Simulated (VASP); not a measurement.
A cell of Nb (bcc) near equilibrium:

```xyz
1
Lattice="-1.6527 1.6527 1.6527 1.6527 -1.6527 1.6527 1.6527 1.6527 -1.6527" Properties=species:S:1:pos:R:3 pbc="T T T"
Nb     0.0000     0.0000     0.0000
```

Calculation: PBE GGA, VASP's PBE PAW potentials (set 64) (plane waves; VASP).

```
run               ΔE (meV/atom)    σxx    σyy    σzz  largest shear component, with its sign (GPa)  largest force (eV/Å)
----------------  -------------  -----  -----  -----  --------------------------------------------  --------------------
as it is                    0.0   0.49   0.49   0.49                                          0.00                 0.000
after one change           12.8  -6.37  -6.37  -4.21                                          0.00                 0.000
```
Stress is in GPa, positive when the cell is compressed.

Question: Which change was made?
(A) biaxial strain of +0.5 % in the yz plane
(B) biaxial strain of +2.0 % in the xy plane
(C) uniaxial strain of +1.0 % along x
(D) biaxial strain of -1.5 % in the yz plane

Answer: B, biaxial strain of +2.0 % in the xy plane

The compound is Nb in the bcc structure.
